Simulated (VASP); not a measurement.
FeIrO:

```
Fe Ir O
1.0
     3.58375    0.00000    0.00000
    -1.79188    3.10362    0.00000
     0.00000    0.00000    3.07765
Fe Ir O
1 1 1
Direct
  0.00000 0.00000 0.50000
  0.33333 0.66667 0.50000
  0.66667 0.33333 0.00000
```

The cell was built by a generator and needn't be a form met in nature.

* Program: VASP 6.6.1
* Task: relaxation of cell and atoms
* Functional: PBE
* Potentials or basis: VASP PAW PBE potentials, release 64 (Fe, Ir, O)
* Cutoff: 600 eV
* k mesh: 9 × 9 × 9
* Occupations: gaussian, width 0.05 eV
* Spin: collinear spin, ferromagnetic start
* Starting moments: [3.0, 0.6, 0.0] μB

At the start: pressure 40.1 GPa; volume 11.41 Å³/atom.

Task: How do energy, volume and symmetry change on relaxing?

Result: Over 8 steps the energy falls by 658.7 meV/atom and the volume is 12.45 Å³/atom (+9.1 %); space group P-6m2 (No. 187, to 0.05 Å); moment 2.76 μB per cell.

The path:
```
step  energy change (eV)  largest force (eV/Å)  pressure (GPa)  volume (Å³)
   1              0.0000                0.0000           40.11        34.23
   2             -0.8271                0.0000          -22.16        49.52
   3             -1.4658                0.0000           -8.87        42.26
   4             -1.8839                0.0000           -6.97        39.41
   5             -1.9708                0.0000           -1.87        37.79
   6             -1.9709                0.0000           -2.40        37.90
   7             -1.9738                0.0000            1.74        36.98
   8             -1.9761                0.0000            0.04        37.34
```

Final structure:
```
Fe Ir O
1.0
     4.06046    0.00000    0.00000
    -2.03023    3.51646    0.00000
     0.00000    0.00000    2.61530
Fe Ir O
1 1 1
Direct
  0.00000 0.00000 0.50000
  0.33333 0.66667 0.50000
  0.66667 0.33333 0.00000
```

Caveat: a cell with one magnetic atom can't hold antiferromagnetic order, which such compounds often take.

Run time: the PBE cell relaxation behind this (3 atoms in its input) took 8.5 min of wall time on one MPI rank of Intel Xeon Platinum 8375C (Ice Lake). Launch command: `mpirun -np 1 vasp_std > vasp.out`. The host was shared with other jobs.
